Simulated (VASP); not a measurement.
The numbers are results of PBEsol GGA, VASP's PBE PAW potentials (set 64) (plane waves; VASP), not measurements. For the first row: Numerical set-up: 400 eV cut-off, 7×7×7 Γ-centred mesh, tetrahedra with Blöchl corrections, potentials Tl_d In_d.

```tsv
system	energy (eV/atom)
Tl3In (space group Pm-3m)	-2.6941
Tl (hcp)	-2.6301
In (bct)	-2.9843
```

The references are the elements' solids at the same level; no temperature or zero-point terms are added. Tl3In was held in the cubic ordered cell, which comes out elastically unstable in this run (C11 below C12), as does the hcp Tl reference (C44 below zero). Such soft metals' shear constants are sensitive to the k-mesh, so this alone doesn't show that the structures are unstable, and a formation energy this close to zero doesn't settle whether the compound forms.   Spin-orbit coupling is left out. Its effect on the total energies of heavy Tl largely cancels between the compound and the elements, but what remains can matter for a formation energy this small.

Q: What is the formation energy per atom of Tl$_{3}$In?

A: The references average (3×(-2.6301) + 1×(-2.9843))/4 = -2.7187 eV, so the formation energy is -2.6941 − (-2.7187) = 0.025 eV/atom.
